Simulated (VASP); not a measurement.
Level of theory: SCAN meta-GGA, VASP's PBE PAW potentials (set 64) (plane waves; VASP).

Input for VASP

File KPOINTS:
```
Automatic mesh
0
Gamma
4 4 4
0 0 0
```

INCAR:
```
! general
SYSTEM  = CsPbI3
PREC    = Accurate
ENCUT   = 520
LREAL   = .FALSE.
LASPH   = .TRUE.

! electronic loop
EDIFF   = 1E-6
NELM    = 100
ALGO    = Normal
LMAXMIX = 4
LMIXTAU = .TRUE.

! smearing
ISMEAR  = 0
SIGMA   = 0.05

! functional
METAGGA = SCAN

! ions
IBRION  = 2
NSW     = 60
ISIF    = 3
EDIFFG  = -0.02

! output
LWAVE   = .FALSE.
LCHARG  = .FALSE.
```

POSCAR:
```
CsPbI3
1.0
  6.2078278950   0.0000000000   0.0000000000
  0.0000000000   6.2078278950   0.0000000000
  0.0000000000   0.0000000000   6.2078278950
Cs Pb I
1 1 3
Cart
  0.0000000000   0.0000000000   0.0000000000
  3.1039139475   3.1039139475   3.1039139475
  3.1039139475   0.0000000000   3.1039139475
  0.0000000000   3.1039139475   3.1039139475
  3.1039139475   3.1039139475   0.0000000000
```

POTCAR, in this order: Cs_sv Pb_d I (PBE.64 set). Program: vasp_std.

What will the output report for the number of irreducible k-points (NKPTS), largest plane-wave count, number of space-group operations, FFT grid (NGX, NGY, NGZ)?

| Property | Result |
|---|---|
| number of irreducible k-points (NKPTS) | 10 |
| largest plane-wave count | 6488 |
| number of space-group operations | 48 |
| FFT grid (NGX, NGY, NGZ) | 48 × 48 × 48 |

The compound is CsPbI3 in the cubic perovskite structure, the ideal cubic form; the compound distorts at low or room temperature. This run relaxes it. Symmetry was kept, so distortions that lower it aren't found.
